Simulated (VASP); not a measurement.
OSZICAR of a VASP run on GaFe₃ (space group Fm-3m):

**OSZICAR**
```
       N       E                     dE             d eps       ncg     rms          rms(c)
DAV:   1     0.235193026945E+03    0.23519E+03   -0.14583E+04  2788   0.215E+03
DAV:   2    -0.713867227787E+01   -0.24233E+03   -0.23644E+03  2675   0.452E+02
DAV:   3    -0.301139528450E+02   -0.22975E+02   -0.22173E+02  3313   0.143E+02
DAV:   4    -0.311927928399E+02   -0.10788E+01   -0.10383E+01  3332   0.312E+01
DAV:   5    -0.312336655793E+02   -0.40873E-01   -0.40238E-01  3760   0.486E+00    0.191E+01
DAV:   6    -0.290040842771E+02    0.22296E+01   -0.68986E+01  3807   0.962E+01    0.137E+01
DAV:   7    -0.275570333999E+02    0.14471E+01   -0.13583E+01  3429   0.477E+01    0.576E+00
DAV:   8    -0.279846935695E+02   -0.42766E+00   -0.25951E+00  4076   0.268E+01    0.902E+00
DAV:   9    -0.277049942495E+02    0.27970E+00   -0.14122E+00  4096   0.186E+01    0.370E+00
DAV:  10    -0.278119975264E+02   -0.10700E+00   -0.13470E-01  3890   0.413E+00    0.437E+00
DAV:  11    -0.277737060486E+02    0.38291E-01   -0.98111E-03  3918   0.128E+00    0.416E+00
DAV:  12    -0.276910589317E+02    0.82647E-01   -0.48709E-02  4183   0.341E+00    0.348E+00
DAV:  13    -0.276593886103E+02    0.31670E-01   -0.31324E-02  4384   0.257E+00    0.303E+00
DAV:  14    -0.276133817796E+02    0.46007E-01   -0.79758E-02  4156   0.326E+00    0.120E+00
DAV:  15    -0.275722182542E+02    0.41164E-01   -0.70495E-02  4189   0.345E+00    0.243E+00
DAV:  16    -0.274636892016E+02    0.10853E+00   -0.11677E-01  4192   0.444E+00    0.496E+00
DAV:  17    -0.275720525804E+02   -0.10836E+00   -0.12215E-01  4094   0.483E+00    0.233E+00
DAV:  18    -0.276138256507E+02   -0.41773E-01   -0.84262E-02  4239   0.369E+00    0.113E+00
DAV:  19    -0.276131778475E+02    0.64780E-03   -0.32185E-03  2991   0.619E-01    0.118E+00
DAV:  20    -0.276190987398E+02   -0.59209E-02   -0.31149E-03  4322   0.776E-01    0.117E+00
DAV:  21    -0.276260996428E+02   -0.70009E-02   -0.45621E-03  4293   0.935E-01    0.132E+00
DAV:  22    -0.276283892788E+02   -0.22896E-02   -0.62676E-04  4219   0.279E-01    0.140E+00
DAV:  23    -0.276260489363E+02    0.23403E-02   -0.40528E-04  4238   0.304E-01    0.132E+00
DAV:  24    -0.276234390889E+02    0.26098E-02   -0.83395E-04  4341   0.395E-01    0.121E+00
DAV:  25    -0.276307730414E+02   -0.73340E-02   -0.36071E-03  4207   0.867E-01    0.144E+00
DAV:  26    -0.276153242957E+02    0.15449E-01   -0.17363E-02  4171   0.193E+00    0.113E+00
DAV:  27    -0.275992030329E+02    0.16121E-01   -0.21716E-02  4292   0.196E+00    0.151E+00
DAV:  28    -0.275789234748E+02    0.20280E-01   -0.17230E-02  4282   0.171E+00    0.212E+00
DAV:  29    -0.275754836908E+02    0.34398E-02   -0.11044E-03  3589   0.342E-01    0.222E+00
DAV:  30    -0.275741831250E+02    0.13006E-02   -0.10143E-04  4301   0.893E-02    0.225E+00
DAV:  31    -0.275786995734E+02   -0.45164E-02   -0.52299E-04  4089   0.325E-01    0.212E+00
DAV:  32    -0.275791031896E+02   -0.40362E-03   -0.28312E-05  3432   0.463E-02    0.211E+00
DAV:  33    -0.275873198118E+02   -0.82166E-02   -0.20189E-03  4142   0.616E-01    0.186E+00
DAV:  34    -0.276042449076E+02   -0.16925E-01   -0.13804E-02  4240   0.160E+00    0.134E+00
DAV:  35    -0.276129414724E+02   -0.86966E-02   -0.70863E-03  4315   0.107E+00    0.114E+00
DAV:  36    -0.276217448497E+02   -0.88034E-02   -0.74239E-03  4166   0.117E+00    0.118E+00
DAV:  37    -0.276318079087E+02   -0.10063E-01   -0.77128E-03  4323   0.116E+00    0.148E+00
DAV:  38    -0.276403553105E+02   -0.85474E-02   -0.36563E-03  4245   0.790E-01    0.177E+00
DAV:  39    -0.276459186446E+02   -0.55633E-02   -0.12202E-03  4307   0.450E-01    0.196E+00
DAV:  40    -0.276452891070E+02    0.62954E-03   -0.10223E-04  3009   0.135E-01    0.194E+00
DAV:  41    -0.276458473118E+02   -0.55820E-03   -0.10429E-05  3308   0.594E-02    0.195E+00
DAV:  42    -0.276452179259E+02    0.62939E-03   -0.10388E-05  3598   0.513E-02    0.193E+00
DAV:  43    -0.276396269264E+02    0.55910E-02   -0.10745E-03  4215   0.478E-01    0.175E+00
DAV:  44    -0.276361364043E+02    0.34905E-02   -0.61062E-04  4365   0.327E-01    0.163E+00
DAV:  45    -0.276284152729E+02    0.77211E-02   -0.30749E-03  4169   0.790E-01    0.137E+00
DAV:  46    -0.276228325285E+02    0.55827E-02   -0.24997E-03  4352   0.658E-01    0.121E+00
DAV:  47    -0.276153410812E+02    0.74914E-02   -0.49337E-03  4202   0.969E-01    0.113E+00
DAV:  48    -0.276136182128E+02    0.17229E-02   -0.61839E-04  4100   0.264E-01    0.114E+00
DAV:  49    -0.276133690440E+02    0.24917E-03   -0.31372E-05  3125   0.564E-02    0.114E+00
DAV:  50    -0.276140218824E+02   -0.65284E-03   -0.39276E-05  4002   0.975E-02    0.113E+00
DAV:  51    -0.276166392015E+02   -0.26173E-02   -0.66124E-04  4235   0.354E-01    0.113E+00
DAV:  52    -0.276120195987E+02    0.46196E-02   -0.19417E-03  4235   0.644E-01    0.117E+00
DAV:  53    -0.276149674879E+02   -0.29479E-02   -0.75681E-04  4163   0.417E-01    0.113E+00
DAV:  54    -0.276205078772E+02   -0.55404E-02   -0.30562E-03  4161   0.784E-01    0.115E+00
DAV:  55    -0.276325664978E+02   -0.12059E-01   -0.10633E-02  4285   0.144E+00    0.150E+00
DAV:  56    -0.276436466168E+02   -0.11080E-01   -0.59646E-03  4288   0.101E+00    0.188E+00
DAV:  57    -0.276548751674E+02   -0.11229E-01   -0.37748E-03  4271   0.845E-01    0.224E+00
DAV:  58    -0.276723059439E+02   -0.17431E-01   -0.61095E-03  4263   0.109E+00    0.277E+00
DAV:  59    -0.277098137528E+02   -0.37508E-01   -0.16727E-02  4254   0.187E+00    0.372E+00
DAV:  60    -0.277458231005E+02   -0.36009E-01   -0.11768E-02  4322   0.150E+00    0.418E+00
DAV:  61    -0.276955583999E+02    0.50265E-01   -0.21323E-02  4263   0.231E+00    0.344E+00
DAV:  62    -0.276721680587E+02    0.23390E-01   -0.89768E-03  4290   0.126E+00    0.279E+00
DAV:  63    -0.276804242072E+02   -0.82561E-02   -0.11905E-03  4232   0.534E-01    0.301E+00
DAV:  64    -0.276756559794E+02    0.47682E-02   -0.29869E-04  4202   0.282E-01    0.287E+00
DAV:  65    -0.276715716681E+02    0.40843E-02   -0.29505E-04  4261   0.238E-01    0.275E+00
DAV:  66    -0.276582464326E+02    0.13325E-01   -0.33322E-03  4202   0.858E-01    0.235E+00
DAV:  67    -0.276489024795E+02    0.93440E-02   -0.25043E-03  4321   0.680E-01    0.206E+00
DAV:  68    -0.276337258531E+02    0.15177E-01   -0.84267E-03  4184   0.133E+00    0.156E+00
DAV:  69    -0.276247592831E+02    0.89666E-02   -0.56898E-03  4358   0.989E-01    0.127E+00
DAV:  70    -0.276243805744E+02    0.37871E-03   -0.28300E-04  2796   0.172E-01    0.126E+00
DAV:  71    -0.276276071482E+02   -0.32266E-02   -0.80786E-04  4164   0.429E-01    0.135E+00
DAV:  72    -0.276296719990E+02   -0.20649E-02   -0.35648E-04  4249   0.237E-01    0.142E+00
DAV:  73    -0.276271887523E+02    0.24832E-02   -0.40994E-04  4263   0.303E-01    0.135E+00
DAV:  74    -0.276274127616E+02   -0.22401E-03   -0.13640E-05  3290   0.454E-02    0.135E+00
DAV:  75    -0.276181062349E+02    0.93065E-02   -0.70294E-03  4187   0.120E+00    0.114E+00
DAV:  76    -0.276016979960E+02    0.16408E-01   -0.23218E-02  4277   0.209E+00    0.144E+00
DAV:  77    -0.275514200495E+02    0.50278E-01   -0.72765E-02  4221   0.368E+00    0.288E+00
DAV:  78    -0.273737048269E+02    0.17772E+00   -0.19757E-01  4268   0.589E+00    0.560E+00
DAV:  79    -0.273744790844E+02   -0.77426E-03   -0.89961E-03  2754   0.106E+00    0.558E+00
DAV:  80    -0.272148483565E+02    0.15963E+00   -0.16892E-01  4154   0.552E+00    0.528E+00
DAV:  81    -0.272558092506E+02   -0.40961E-01   -0.26163E-02  4161   0.231E+00    0.532E+00
DAV:  82    -0.271770124439E+02    0.78797E-01   -0.13409E-01  4098   0.484E+00    0.599E+00
DAV:  83    -0.271731696014E+02    0.38428E-02   -0.27851E-02  4353   0.184E+00    0.707E+00
DAV:  84    -0.271651387889E+02    0.80308E-02   -0.86801E-03  3991   0.130E+00    0.629E+00
DAV:  85    -0.273843069387E+02   -0.21917E+00   -0.51902E-01  4112   0.916E+00    0.549E+00
DAV:  86    -0.272357584498E+02    0.14855E+00   -0.12486E+00  4171   0.153E+01    0.102E+01
DAV:  87    -0.275149203612E+02   -0.27916E+00   -0.18972E+00  4027   0.181E+01    0.369E+00
DAV:  88    -0.273081750141E+02    0.20675E+00   -0.27485E-01  4075   0.819E+00    0.576E+00
DAV:  89    -0.276935503253E+02   -0.38538E+00   -0.20847E+00  4149   0.195E+01    0.413E+00
DAV:  90    -0.276136988123E+02    0.79852E-01   -0.24836E-01  4299   0.834E+00    0.189E+00
DAV:  91    -0.274022230462E+02    0.21148E+00   -0.55661E+00  4264   0.328E+01    0.132E+01
DAV:  92    -0.272331906656E+02    0.16903E+00   -0.12721E+00  4106   0.150E+01    0.433E+00
DAV:  93    -0.273691944050E+02   -0.13600E+00   -0.10568E+00  3989   0.138E+01    0.123E+01
DAV:  94    -0.272814947080E+02    0.87700E-01   -0.12302E+00  3984   0.145E+01    0.486E+00
DAV:  95    -0.277419026684E+02   -0.46041E+00   -0.48202E+00  4094   0.290E+01    0.207E+01
DAV:  96    -0.274291881103E+02    0.31271E+00   -0.48615E+00  3952   0.292E+01    0.449E+00
DAV:  97    -0.273578413063E+02    0.71347E-01   -0.22795E+00  4177   0.217E+01    0.119E+01
DAV:  98    -0.274010568965E+02   -0.43216E-01   -0.18070E+00  3906   0.175E+01    0.517E+00
DAV:  99    -0.272374333104E+02    0.16362E+00   -0.93917E-01  4065   0.138E+01    0.732E+00
DAV: 100    -0.272228071316E+02    0.14626E-01   -0.62408E-02  3908   0.343E+00
   1 F= -.27222807E+02 E0= -.27223375E+02  d E =0.170377E-02  mag=     0.2937
```

Question: Which electronic solver shows in the log?

Answer: It is blocked Davidson (ALGO = Normal, or the opening steps of other solvers). The INCAR had ALGO = Normal.

Question: How was spin treated?

Answer: Collinear spin (ISPIN = 2): the summary line carries one mag value, 0.29 μB in the cell.

Question: Can the final energy be trusted as converged?

Answer: The run did not converge; its last values are not results. It stopped with EDIFF = 1E-6, NELM = 100 (PBE GGA, plane waves, VASP's PBE PAW potentials (set 64)). The run has a spin-polarised start.

The structure comes from a computed database's GaFe3 entry (Fm-3m); how it stands against other phases isn't given here. The cell was not relaxed at this level. The run is one of a series of settings (another spin-polarised start against the base run), some of them coarse on purpose.
